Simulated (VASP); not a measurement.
These are PBE GGA, VASP's PBE PAW potentials (set 64) (plane waves; VASP 6.6.1) values and carry that method's errors.

Input for VASP

### POSCAR
```
WSe2
39.3243550
  0.0844246221   0.0000000000   0.0000000000
 -0.0422123110   0.0731138796   0.0000000000
  0.0000000000   0.0000000000   0.4999999965
W Se
1 2
Cart
  0.0422123532   0.0243712688   0.2499999982
 -0.0000000422   0.0487426108   0.2072724748
 -0.0000000422   0.0487426108   0.2927275216
```

### INCAR
```
ALGO = Normal
EDIFF = 1E-6
ENCUT = 400
GGA = PE
ICHARG = 11
ISMEAR = 0
LASPH = .TRUE.
LCHARG = .FALSE.
LMAXMIX = 6
LREAL = .FALSE.
LWAVE = .FALSE.
NELM = 100
PREC = Accurate
SIGMA = 0.05
SYSTEM = WSe2
```

### KPOINTS
```
k-points along high-symmetry lines
30
Line-mode
Reciprocal
  0.000000   0.000000   0.000000 ! GAMMA
  0.500000   0.000000   0.000000 ! M

  0.500000   0.000000   0.000000 ! M
  0.333333   0.333333   0.000000 ! K

  0.333333   0.333333   0.000000 ! K
  0.000000   0.000000   0.000000 ! GAMMA
```

POTCAR, in this order: W_sv Se (PBE.64 set). Program: vasp_std. Read from the step before: CHGCAR.

Problem. What will the output report for the number of irreducible k-points (NKPTS), largest plane-wave count, number of space-group operations, FFT grid (NGX, NGY, NGZ)?

Solution. 
The number of irreducible k-points (NKPTS) is 90 and the largest plane-wave count is 3475. The number of space-group operations is 12 and the FFT grid (NGX, NGY, NGZ) is 24 × 24 × 128.

The cell is a sheet with vacuum, built from a generated structure.
